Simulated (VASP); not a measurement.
A 63-atom supercell of SiC (zinc blende) holds B on the C site with a neighbouring Si vacancy in charge state +0. It is relaxed twice with PBE, with the total moment held at 1 and at 3 μB, and each energy is then computed with HSE06 at that fixed PBE geometry. These are HSE06 screened hybrid, VASP's PBE PAW potentials (set 64) (plane waves; VASP) values and carry that method's errors. Run with PREC = Normal, LREAL = Auto, ISYM = 0, EDIFF = 1E-5, 400 eV cut-off, 1×1×1 Γ-centred mesh, Gaussian smearing of 0.050 eV, potentials Si C B.

The supercell is sampled at Γ alone, which is coarse: total energies, pressure and levels can be off, energies of defects by several tenths of an eV.

Q: Which spin state lies lower, and by how much?

A: The state with 1 μB lies lower, by 0.65 eV.

The cell is a supercell with a defect, built from SiC (zinc blende). The cell's shape comes from a PBE relaxation.
